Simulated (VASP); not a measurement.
Given:

```
Te
1.0
    3.27377    -5.67034     0.00000
    3.27377     5.67034     0.00000
    0.00000     0.00000     5.86464
Te
3
Direct
  0.00000   0.17961   0.66667
  0.82039   0.82039   0.00000
  0.17961   0.00000   0.33333
```

These are RPBE GGA, VASP's PBE PAW potentials (set 64) (plane waves; VASP) values and carry that method's errors. Run with 520 eV cut-off, 4×4×4 Γ-centred mesh, Gaussian smearing of 0.050 eV, potentials Te.

Q: The ions and cell shape at fixed volume are relaxed. Give the cell that the relaxation ends in.

A: 
```
Te
1.0
    3.30487    -5.72420     0.00000
    3.30487     5.72420     0.00000
    0.00000     0.00000     5.75479
Te
3
Direct
  0.00000   0.17422   0.66667
  0.82578   0.82578   0.00000
  0.17422   0.00000   0.33333
```
Space group P3_121 (152), at a tolerance of 0.03 Å.

Q: How much energy does the relaxation gain?

A: The energy (σ→0) changes by -12.4 meV/atom, in 6 ionic steps.

The compound is Te in the trig structure. This cell is one point of a volume scan, at 1.06 of a reference volume that is itself far above real tellurium's. The chains stand much further apart here than in the real crystal, so this is a strongly expanded cell and not tellurium's equilibrium structure. Symmetry was kept, so distortions that lower it aren't found.
